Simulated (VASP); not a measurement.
# Sr8Hf7ZrO24 (P1) in VASP: single point with PBEsol

Aim: the single point of Sr8Hf7ZrO24 with PBEsol.

All numbers are computed with VASP 6.6.1; they aren't measurements. Logs are shortened: lines on timing, memory, paths and dates and some standing lists are left out, and cuts for length are marked.

### 1 The cell of the first run

The typed cell holds 40 atoms: a = 8.143 Å, b = 8.143 Å, c = 8.143 Å, α = 90.00°, β = 90.00°, γ = 90.00°.

### 2 Single point, PBEsol

INCAR reads:

```
SYSTEM = Sr8Hf7ZrO24
ALGO     = Normal         ! electronic algorithm
EDIFF    = 1E-7           ! SCF threshold, eV
ENCUT    = 520            ! plane-wave cutoff, eV
GGA      = PS             ! functional
ISIF     = 2              ! what is computed and relaxed
ISMEAR   = -1             ! smearing method
ISYM     = 0            
LASPH    = .TRUE.         ! aspherical terms in the spheres
LCHARG   = .FALSE.        ! write CHGCAR
LREAL    = Auto         
LWAVE    = .FALSE.        ! write WAVECAR
NBANDS   = 179            ! bands
NELM     = 80             ! most SCF steps
PREC     = Accurate       ! precision mode
SIGMA    = 0.05           ! smearing width, eV
```

KPOINTS reads:

```
Automatic mesh
0
Gamma
  1 1 1
  0.25 0.25 0.25
```

POSCAR reads:

```
Sr8Hf7ZrO24
1.0
    8.1428968168      0.0000000000      0.0000000000
    0.0000000000      8.1428968168      0.0000000000
    0.0000000000      0.0000000000      8.1428968168
Sr Hf Zr O
8 7 1 24
Direct
    0.0002470000      0.0108290000      0.0183170000
    0.0002170000      0.0170480000      0.5130620000
    0.0001580000      0.5173520000      0.0116990000
    0.0002640000      0.5115270000      0.5183870000
    0.4999620000      0.9880800000      0.9835940000
    0.5000200000      0.9822450000      0.4902820000
    0.4999580000      0.4825480000      0.9888910000
    0.5000510000      0.4886900000      0.4835410000
    0.2500870000      0.2498020000      0.2509670000
    0.2501180000      0.2498050000      0.7509730000
    0.2501160000      0.7498010000      0.2509710000
    0.2501060000      0.7497990000      0.7509620000
    0.7501230000      0.2498060000      0.7509730000
    0.7501250000      0.7498150000      0.2509720000
    0.7500900000      0.7497930000      0.7509740000
    0.7501010000      0.2497900000      0.2509550000
    0.2897980000      0.2152040000      0.0008300000
    0.2104300000      0.2844150000      0.5011200000
    0.2120940000      0.7845330000      0.0010590000
    0.2881580000      0.7150680000      0.5008940000
    0.7097390000      0.2161170000      0.0000310000
    0.7905000000      0.2834860000      0.5018990000
    0.7884950000      0.7833610000      0.0010890000
    0.7117720000      0.7162090000      0.5008630000
    0.0009680000      0.2784630000      0.2040730000
    0.0001920000      0.2051940000      0.7800860000
    0.0001950000      0.7037790000      0.2782260000
    0.0001620000      0.7774300000      0.7065330000
    0.4992480000      0.2211250000      0.2978600000
    0.5000600000      0.2944000000      0.7218330000
    0.5000570000      0.7958120000      0.2237450000
    0.5000640000      0.7221930000      0.7954520000
    0.2106630000      0.9998570000      0.2854370000
    0.2880900000      0.9996790000      0.7161410000
    0.2895830000      0.4997460000      0.2165320000
    0.2121570000      0.4999290000      0.7858310000
    0.7904070000      0.9991420000      0.2847220000
    0.7118920000      0.9996150000      0.7172840000
    0.7098230000      0.5004700000      0.2171960000
    0.7883580000      0.4999850000      0.7846470000
```

Potentials or basis: VASP PAW PBE potentials, release 64 (Sr_sv, Hf_pv, Zr_sv, O).

Command:

```console
> cat potpaw_PBE.64/Sr_sv/POTCAR potpaw_PBE.64/Hf_pv/POTCAR potpaw_PBE.64/Zr_sv/POTCAR potpaw_PBE.64/O/POTCAR > POTCAR
> mpirun -np 1 vasp_std > vasp.out
```

OUTCAR:

```text
SYSTEM = Sr8Hf7ZrO24
   EDIFF = 1E-7
   ENCUT = 520
   GGA = PS
   ISIF = 2
   ISMEAR = -1
   ISYM = 0
   LASPH = .TRUE.
   LREAL = Auto
   NELM = 80
   PREC = Accurate

 ion  position               nearest neighbor table
   1  0.000  0.011  0.018-  26 2.50  19 2.53  23 2.53  25 2.65  37 2.76  33 2.77  17 2.89  21 2.90
                            28 3.17  27 3.28   9 3.39  16 3.39  38 3.40  34 3.40  11 3.50  14 3.50
   2  0.000  0.017  0.513-  28 2.51  33 2.53  37 2.53  26 2.66  22 2.76  18 2.77  34 2.87  38 2.88
                            27 3.19  25 3.30  10 3.39  13 3.39  24 3.40  20 3.40   9 3.51  16 3.51
   3  0.000  0.517  0.012-  25 2.50  36 2.53  40 2.53  27 2.65  23 2.77  19 2.78  35 2.89  39 2.90
                            26 3.17  28 3.26  11 3.39  14 3.39  21 3.41  17 3.41  12 3.50  15 3.50
   4  0.000  0.512  0.518-  27 2.51  18 2.52  22 2.53  28 2.65  40 2.77  36 2.78  20 2.87  24 2.88
                            25 3.19  26 3.28  12 3.39  15 3.39  35 3.41  39 3.41  10 3.50  13 3.50
   5  0.500  0.988  0.984-  31 2.51  17 2.52  21 2.53  32 2.65  38 2.77  34 2.78  19 2.87  23 2.88
                            29 3.19  30 3.28  12 3.39  15 3.39  33 3.41  37 3.41  10 3.50  13 3.50
   6  0.500  0.982  0.490-  29 2.50  34 2.53  38 2.53  31 2.65  24 2.77  20 2.78  33 2.89  37 2.90
                            30 3.16  32 3.26  11 3.39  14 3.40  22 3.41  18 3.41  12 3.50  15 3.50
   7  0.500  0.483  0.989-  32 2.51  35 2.53  39 2.53  30 2.66  21 2.76  17 2.77  36 2.87  40 2.88
                            31 3.19  29 3.30  10 3.39  13 3.39  23 3.40  19 3.40   9 3.51  16 3.51
   8  0.500  0.489  0.484-  30 2.50  20 2.53  24 2.53  29 2.65  39 2.76  35 2.77  18 2.89  22 2.90
                            32 3.17  31 3.28   9 3.39  16 3.39  40 3.40  36 3.40  11 3.50  14 3.50
   9  0.250  0.250  0.251-  25 2.08  29 2.08  33 2.08  35 2.08  17 2.08  18 2.08   8 3.39   1 3.39
                             7 3.51   2 3.51   3 3.56   6 3.56   5 3.66   4 3.66
  10  0.250  0.250  0.751-  18 2.08  17 2.08  36 2.08  34 2.08  26 2.08  30 2.08   7 3.39   2 3.39
                             4 3.50   5 3.50   1 3.56   8 3.56   6 3.66   3 3.66
  11  0.250  0.750  0.251-  19 2.08  20 2.08  35 2.08  33 2.08  27 2.08  31 2.08   6 3.39   3 3.39
                             1 3.50   8 3.50   5 3.56   4 3.56   7 3.66   2 3.66
[... 32 lines left out ...]
  39  0.710  0.500  0.217-  14 2.08  16 2.09   7 2.53   8 2.76   3 2.90   4 3.41
  40  0.788  0.500  0.785-  15 2.08  13 2.08   3 2.53   4 2.77   7 2.88   8 3.40

IMPORTANT INFORMATION: All symmetrisations will be switched off!
NOSYMM: (Re-)initialisation of all symmetry stuff for point group C_1.

----------------------------------------------------------------------------------------

                                     Primitive cell

  volume of cell :     539.9292

  direct lattice vectors                    reciprocal lattice vectors
     8.142896817  0.000000000  0.000000000     0.122806419  0.000000000  0.000000000
     0.000000000  8.142896817  0.000000000     0.000000000  0.122806419  0.000000000
     0.000000000  0.000000000  8.142896817     0.000000000  0.000000000  0.122806419

  length of vectors
     8.142896817  8.142896817  8.142896817     0.122806419  0.122806419  0.122806419

  position of ions in fractional coordinates (direct lattice)
     0.000247000  0.010829000  0.018317000
     0.000217000  0.017048000  0.513062000
     0.000158000  0.517352000  0.011699000
     0.000264000  0.511527000  0.518387000
     0.499962000  0.988080000  0.983594000
     0.500020000  0.982245000  0.490282000
[... 32 lines left out ...]
     0.709823000  0.500470000  0.217196000
     0.788358000  0.499985000  0.784647000

  ion indices of the primitive-cell ions
   primitive index   ion index
                 1           1
                 2           2
                 3           3
                 4           4
                 5           5
                 6           6
[... 32 lines left out ...]
                39          39
                40          40

----------------------------------------------------------------------------------------

 KPOINTS: Automatic mesh

Automatic generation of k-mesh.
 Grid dimensions read from file:
 generate k-points for:    1    1    1

 Generating k-lattice:

  Cartesian coordinates                     Fractional coordinates (reciprocal lattice)
     0.122806419  0.000000000  0.000000000     1.000000000  0.000000000  0.000000000
     0.000000000  0.122806419  0.000000000     0.000000000  1.000000000  0.000000000
     0.000000000  0.000000000  0.122806419     0.000000000  0.000000000  1.000000000

  Length of vectors
     0.122806419  0.122806419  0.122806419

  Shift w.r.t. Gamma in fractional coordinates (k-lattice)
     0.250000000  0.250000000  0.250000000

 Subroutine IBZKPT returns following result:
 ===========================================

 Found      4 irreducible k-points:

 Following reciprocal coordinates:
            Coordinates               Weight
  0.250000  0.250000  0.250000      2.000000
 -0.250000  0.250000  0.250000      2.000000
 -0.250000 -0.250000  0.250000      2.000000
  0.250000 -0.250000  0.250000      2.000000
   k-points           NKPTS =      4   k-points in BZ     NKDIM =      4   number of bands    NBANDS=    179
   number of dos      NEDOS =    301   number of ions     NIONS =     40
   total plane-waves  NPLWV = 262144
   dimension x,y,z NGX =    64 NGY =   64 NGZ =   64
   dimension x,y,z NGXF=   128 NGYF=  128 NGZF=  128
   ions per type =               8   7   1  24
   NGX,Y,Z   is equivalent  to a cutoff of  13.07, 13.07, 13.07 a.u.
   NGXF,Y,Z  is equivalent  to a cutoff of  26.13, 26.13, 26.13 a.u.
 SYSTEM =  Sr8Hf7ZrO24
   PREC   = accura    normal or accurate (medium, high low for compatibility)
   ISTART =      0    job   : 0-new  1-cont  2-samecut
   ICHARG =      2    charge: 1-file 2-atom 10-const
   ISPIN  =      1    spin polarized calculation?
   LNONCOLLINEAR =      F non collinear calculations
   LSORBIT =      F    spin-orbit coupling
   LASPH  =      T    aspherical Exc in radial PAW
   ENCUT  =  520.0 eV  38.22 Ry    6.18 a.u.  15.14 15.14 15.14*2*pi/ulx,y,z
   NELM   =     80;   NELMIN=  2; NELMDL= -5     # of ELM steps
   EDIFF  = 0.1E-06   stopping-criterion for ELM
   LREAL  =      T    real-space projection
   EDIFFG = 0.1E-05   stopping-criterion for IOM
   NSW    =      0    number of steps for IOM
   IBRION =     -1    ionic relax: 0-MD 1-quasi-New 2-CG
   NFREE  =      0    steps in history (QN), initial steepest desc. (CG)
   ISIF   =      2    stress and relaxation
   ISYM   =      0    0-nonsym 1-usesym 2-fastsym
   POTIM  = 0.5000    time-step for ionic-motion
   TEBEG  =    0.0;   TEEND  =   0.0 temperature during run
   PSTRESS=    0.0 pullay stress
   NELECT =     306.0000    total number of electrons
   NUPDOWN=      -1.0000    fix difference up-down
   EMIN   =  10.00;   EMAX   =-10.00  energy-range for DOS
   EFERMI =   0.00;   METHOD = LEGACY
   ISMEAR =    -1;   SIGMA  =   0.05  broadening in eV -4-tet -1-fermi 0-gaus
   EFERMI_NEDOS =   21; number of points for ismear=-14 and -15
   IALGO  =     38    algorithm
   IMIX   =      4    mixing-type and parameters
     AMIX     =   0.40;   BMIX     =  1.00
     AMIX_MAG =   1.60;   BMIX_MAG =  1.00
  volume/ion in A,a.u.               =      13.50        91.09
  Fermi-wavevector in a.u.,A,eV,Ry     =   1.354783  2.560168 24.972633  1.835437
  Thomas-Fermi vector in A             =   2.481926
   LORBIT       =      0    0 simple, 1 ext, 2 COOP (PROOUT), +10 PAW based schemes
   GGA     = PS    functional components
   LHFCALC =     F    Hartree Fock is set to
   AEXX    =    0.0000 exact exchange contribution
   IVDW    =     0    specifies the selected vdW correction
   LEPSILON=     F    determine dielectric tensor
   LRPA    =     F    only Hartree local field effects (RPA)
 non-spin polarized calculation
  energy-cutoff  :      520.00
  volume of cell :      539.93
 maximum number of plane-waves:     14558
 NGX is ok and might be reduce to    64
   NGX = 31   NGY = 31   NGZ = 31

 number of electron     306.0000063 magnetization

 Free energy of the ion-electron system (eV)
  ---------------------------------------------------
  ext. energy  EPLUGINS =         0.00000000
  ---------------------------------------------------
  free energy    TOTEN  =      -360.67448461 eV

  energy without entropy =     -360.67448461  energy(sigma->0) =     -360.67448461

 E-fermi :   3.4805     XC(G=0): -11.1191

 val. band max:        2.1322479019   @ k =   0.2500   0.2500   0.2500
 cond. band min:       6.8064354470   @ k =   0.2500  -0.2500   0.2500
 fundamental gap:      4.6741875451
 Fermi energy:         3.4805257243

 k-point     1 :       0.2500    0.2500    0.2500
  band No.  band energies     occupation
      1     -44.4142      2.00000
      2     -29.8478      2.00000
      3     -29.8418      2.00000
      4     -29.8375      2.00000
      5     -29.8364      2.00000
      6     -29.8298      2.00000
[... 157 lines left out ...]
    164       8.0538      0.00000
    165       8.1978      0.00000

 k-point     2 :      -0.2500    0.2500    0.2500
  band No.  band energies     occupation
      1     -44.4142      2.00000
      2     -29.8477      2.00000
      3     -29.8420      2.00000
      4     -29.8374      2.00000
      5     -29.8364      2.00000
      6     -29.8297      2.00000
[... 157 lines left out ...]
    164       8.0663      0.00000
    165       8.1825      0.00000

 k-point     3 :      -0.2500   -0.2500    0.2500
  band No.  band energies     occupation
      1     -44.4142      2.00000
      2     -29.8477      2.00000
      3     -29.8419      2.00000
      4     -29.8374      2.00000
      5     -29.8365      2.00000
      6     -29.8298      2.00000
[... 157 lines left out ...]
    164       8.1262      0.00000
    165       8.1526      0.00000

 k-point     4 :       0.2500   -0.2500    0.2500
  band No.  band energies     occupation
      1     -44.4142      2.00000
      2     -29.8476      2.00000
      3     -29.8420      2.00000
      4     -29.8374      2.00000
      5     -29.8365      2.00000
      6     -29.8298      2.00000
[... 157 lines left out ...]
    164       8.1254      0.00000
    165       8.1670      0.00000
 [bands above 165 left out]

------------------------ aborting loop because EDIFF is reached ----------------------------------------

  FORCE on cell =-STRESS in cart. coord.  units (eV):
  Direction    XX          YY          ZZ          XY          YZ          ZX
  --------------------------------------------------------------------------------------
  -------------------------------------------------------------------------------------
  Total       -4.4741674     -2.4708319     -2.4739565     -0.0771777      2.0408850     -0.0320033
  in kB      -13.2765738     -7.3319078     -7.3411794     -0.2290159      6.0560900     -0.0949662
  external PRESSURE =      -9.3165537 kB  Pullay stress =       0.0000000 kB

 VOLUME and BASIS-vectors are now :
 -----------------------------------------------------------------------------
  energy-cutoff  :      520.00
  volume of cell :      539.93
      direct lattice vectors                 reciprocal lattice vectors
     8.142896817  0.000000000  0.000000000     0.122806419  0.000000000  0.000000000
     0.000000000  8.142896817  0.000000000     0.000000000  0.122806419  0.000000000
     0.000000000  0.000000000  8.142896817     0.000000000  0.000000000  0.122806419

 POSITION                                       TOTAL-FORCE (eV/Angst)
 -----------------------------------------------------------------------------------
      0.00201      0.08818      0.14915         0.007822     -0.016659      0.008614
      0.00177      0.13882      4.17781         0.007749      0.007186     -0.012299
      0.00129      4.21274      0.09526         0.007804      0.012723     -0.012140
      0.00215      4.16531      4.22117         0.004572     -0.008895      0.010630
      4.07114      8.04583      8.00930        -0.004896      0.008878     -0.009680
      4.07161      7.99832      3.99232        -0.006509     -0.011966      0.010666
[... 32 lines left out ...]
      5.78002      4.07528      1.76860         0.045496      0.168262      0.021305
      6.41952      4.07133      6.38930        -0.067222     -0.007074     -0.042093
 -----------------------------------------------------------------------------------
    total drift:                               -0.005341      0.004023     -0.020164

  FREE ENERGIE OF THE ION-ELECTRON SYSTEM (eV)
  ---------------------------------------------------
  free  energy   TOTEN  =      -360.6744846147 eV

  energy  without entropy=     -360.6744846147  energy(sigma->0) =     -360.67448461
```

Wall time 20 min (1 thread of Intel Xeon Platinum 8375C at 2.90GHz (Ice Lake), shared host); peak memory 0.73 GiB.

Results:

```yaml
Free_energy: -360.6745 eV
Pressure: -0.9 GPa
Largest_force: 0.177 eV/Å
Band_gap_on_the_k_mesh: 4.67 eV
```

Forces in eV/Å, atoms in the order of the input:
```
Sr   0.008 -0.017  0.009
Sr   0.008  0.007 -0.012
Sr   0.008  0.013 -0.012
Sr   0.005 -0.009  0.011
Sr  -0.005  0.009 -0.010
Sr  -0.007 -0.012  0.011
Sr  -0.006 -0.007  0.013
Sr  -0.011  0.020 -0.006
Hf   0.001  0.001 -0.001
Hf   0.000  0.001 -0.003
Hf   0.001  0.000 -0.001
Hf   0.000  0.001 -0.002
Hf  -0.002  0.000 -0.003
Hf  -0.002 -0.002 -0.002
Hf   0.002  0.002 -0.002
Zr   0.001  0.000  0.004
O   -0.069  0.068  0.000
O    0.072 -0.068  0.000
O    0.066 -0.066 -0.004
O   -0.067  0.067  0.003
O    0.045  0.021 -0.157
O   -0.046 -0.021  0.156
O   -0.064 -0.041 -0.011
O    0.063  0.042  0.009
O    0.160 -0.015  0.049
O    0.001  0.073 -0.035
O   -0.002  0.076 -0.031
O   -0.001 -0.034  0.076
O   -0.158  0.014 -0.050
O   -0.001 -0.073  0.036
O    0.000 -0.075  0.035
O    0.001  0.031 -0.074
O    0.069  0.000 -0.069
O   -0.065  0.002  0.069
O   -0.072 -0.001  0.066
O    0.068 -0.004 -0.067
O   -0.043 -0.171 -0.019
O    0.064  0.007  0.044
O    0.045  0.168  0.021
O   -0.067 -0.007 -0.042
```

Stress tensor (GPa, compression positive):
```
-1.33 -0.02 -0.01
-0.02 -0.73  0.61
-0.01  0.61 -0.73
```

Caveat: the PAW data sets were made with another functional, which shifts forces and pressure a little; spin-orbit coupling is left out, which moves the levels of the heavy elements; a shifted mesh leaves out Γ, where band edges can lie. A k mesh can miss the band edges.
